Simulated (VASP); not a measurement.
## BaAs2 under changes of volume

One of the cells (30.292 Å³/atom); the others are scaled copies at fixed shape and fractional positions:

```
Ba As
1.0
     4.12670    0.00000    0.00000
     0.00000    4.12670    0.00000
     0.00000    0.00000    5.33636
Ba As
1 2
Direct
  0.00000 0.00000 0.50000
  0.00000 0.50000 0.00000
  0.50000 0.00000 0.00000
```

The cell was built by a generator and needn't be a form met in nature.

| Property | Result |
| --- | --- |
| Program | VASP 6.6.1 |
| Functional | PBE |
| Potentials or basis | VASP PAW PBE potentials, release 64 (Ba_sv, As) |
| Cutoff | 520 eV |
| k mesh | 7 × 7 × 5 |
| Occupations | fermi-dirac, width 0.05 eV |
| Spin | no spin polarisation |

```csv
volume (Å³/atom),energy over the lowest point (meV/atom),pressure (GPa)
27.916,?,?
28.510,12.44,2.7
29.104,4.61,1.6
30.292,0.00,-0.3
30.886,2.52,-1.1
31.480,7.86,-1.8
```

Task: What does the run at 27.916 Å³/atom give?

Result: Energy over the lowest point 24.48 meV/atom; pressure 3.9 GPa.

Worked out: A Birch-Murnaghan fit of order 3 (a polynomial in V^(-2/3)) to the other rows has its minimum at 30.10 Å³/atom with B0 = V·E''(V) = 44 GPa and B' = 4.1 at fixed shape and positions, which overstates the stiffness. It gives 24.48 meV/atom at 27.916 Å³/atom, against the run's 24.48, and -dE/dV = 3.9 GPa, against 3.9.

Energies are extrapolated to zero smearing.

Cost: 6 timed runs behind this (PBE equation of state; inputs of 3 atoms) took 22 to 25 s of wall time each (median 24 s), on one MPI rank of AMD EPYC 9R45 (Zen 5). Launch command: `mpirun -np 1 vasp_std > vasp.out`. The hosts were shared with other jobs.
